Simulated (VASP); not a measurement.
Given:

```
EuO
1.0
    0.00000     2.44940     2.44940
    2.44940     0.00000     2.44940
    2.44940     2.44940     0.00000
Eu O
1 1
Direct
  0.00000   0.00000   0.00000
  0.50000   0.50000   0.50000
```

Calculation: MS2 meta-GGA, VASP's PBE PAW potentials (set 64) (plane waves; VASP). Settings: 520 eV cut-off, 9×9×9 Γ-centred mesh, Gaussian smearing of 0.050 eV, potentials Eu_2 O.

The 4f electrons are frozen in the core of the lanthanide potential, so 4f levels, which can set the real gap, and their magnetism are missing.

### Question
Estimate the energy per atom (σ→0).

### Answer

```json
{
  "energy per atom (σ→0)": "-1.855 eV/atom"
}
```

The compound is EuO in the rock salt structure. It was relaxed first, which changed the volume by -13 %.
